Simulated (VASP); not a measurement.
OSZICAR of a VASP run on MoSe2:

### OSZICAR
```
       N       E                     dE             d eps       ncg     rms          rms(c)
DAV:   1     0.871466518494E+03    0.87147E+03   -0.36347E+04   450   0.940E+02
DAV:   2    -0.220697302419E+02   -0.89354E+03   -0.87169E+03   660   0.221E+02
DAV:   3    -0.142215790039E+03   -0.12015E+03   -0.11911E+03   516   0.909E+01
DAV:   4    -0.146981958609E+03   -0.47662E+01   -0.47437E+01   596   0.197E+01
DAV:   5    -0.147184880599E+03   -0.20292E+00   -0.20259E+00   700   0.357E+00    0.503E+01
DAV:   6    -0.142437857631E+03    0.47470E+01   -0.56762E+01   641   0.186E+01    0.160E+01
DAV:   7    -0.141432811021E+03    0.10050E+01   -0.39099E+01   587   0.174E+01    0.154E+01
DAV:   8    -0.139783088092E+03    0.16497E+01   -0.65161E+00   628   0.694E+00    0.325E+00
DAV:   9    -0.139772863630E+03    0.10224E-01   -0.90313E-01   660   0.257E+00    0.104E+00
DAV:  10    -0.139754927708E+03    0.17936E-01   -0.90225E-02   668   0.815E-01    0.374E-01
DAV:  11    -0.139747845133E+03    0.70826E-02   -0.10109E-02   548   0.282E-01    0.124E-01
DAV:  12    -0.139747053394E+03    0.79174E-03   -0.19781E-03   556   0.109E-01    0.883E-02
DAV:  13    -0.139746962056E+03    0.91338E-04   -0.26343E-03   540   0.107E-01    0.633E-02
DAV:  14    -0.139747542231E+03   -0.58017E-03   -0.67339E-04   692   0.655E-02    0.517E-02
DAV:  15    -0.139748037780E+03   -0.49555E-03   -0.13206E-04   588   0.314E-02    0.182E-02
DAV:  16    -0.139748259818E+03   -0.22204E-03   -0.86462E-05   484   0.177E-02    0.910E-03
DAV:  17    -0.139748450283E+03   -0.19046E-03   -0.50164E-05   436   0.127E-02    0.116E-02
DAV:  18    -0.139748705897E+03   -0.25561E-03   -0.14833E-05   388   0.904E-03    0.283E-03
DAV:  19    -0.139748884589E+03   -0.17869E-03   -0.14624E-05   388   0.643E-03    0.256E-03
DAV:  20    -0.139748943854E+03   -0.59265E-04   -0.34879E-06   348   0.381E-03    0.228E-03
DAV:  21    -0.139748968921E+03   -0.25067E-04   -0.22797E-06   332   0.273E-03    0.551E-04
DAV:  22    -0.139748972775E+03   -0.38537E-05   -0.85411E-07   324   0.157E-03
   1 F= -.14703415E+03 E0= -.14703415E+03  d E =-.147034E+03
       N       E                     dE             d eps       ncg     rms          rms(c)
DAV:   1    -0.139755776946E+03   -0.68080E-02   -0.14417E-01   505   0.105E+00    0.262E-01
DAV:   2    -0.139756411661E+03   -0.63471E-03   -0.85194E-03   532   0.257E-01    0.181E-01
DAV:   3    -0.139756392212E+03    0.19449E-04   -0.20017E-04   585   0.459E-02    0.118E-01
DAV:   4    -0.139756395823E+03   -0.36117E-05   -0.18389E-04   652   0.352E-02    0.286E-02
DAV:   5    -0.139756376507E+03    0.19316E-04   -0.12684E-04   561   0.290E-02    0.650E-03
DAV:   6    -0.139756375714E+03    0.79292E-06   -0.53433E-06   315   0.758E-03
   2 F= -.14703607E+03 E0= -.14703607E+03  d E =-.192565E-02
```

Q: Which electronic solver shows in the log?

A: It is blocked Davidson (ALGO = Normal, or the opening steps of other solvers). The INCAR had ALGO = Normal.

Q: Can the final energy be trusted as converged?

A: Self-consistency was reached. It stopped with EDIFF = 1E-5, NELM = 100, NSW = 70 and EDIFFG = -0.03 after 2 ionic steps (PBE GGA with D3 dispersion (Becke-Johnson damping), plane waves, VASP's PBE PAW potentials (set 64)).

The cell is a thin slab with vacuum, built from MoSe2 (2H layered).
